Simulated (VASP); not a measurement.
Consider the following.

```
CELL_PARAMETERS angstrom
      0.00000     3.70762     3.60657
      3.67176     0.00000     3.60657
      3.67176     3.70762     0.00000
ATOMIC_POSITIONS crystal
  K  0.25000 0.25000 0.25000
  K  0.75000 0.75000 0.75000
  S  0.99261 0.00739 0.00739
```

All values below come from PBE GGA, VASP's PBE PAW potentials (set 64) (plane waves; VASP). Settings: 400 eV cut-off, 5×5×5 Γ-centred mesh, Gaussian smearing of 0.050 eV, potentials K_sv S.

Question: What does the run give for the energy per atom (σ→0), pressure?

Answer: 
```
Property                       Result
---------------------  --------------
energy per atom (σ→0)  -3.131 eV/atom
pressure                     1.24 GPa
```

Only differences to runs with the same potentials and settings are physical.

The compound is K2S in the antifluorite structure. The cell was not relaxed at this level, atoms are displaced from their ideal sites.
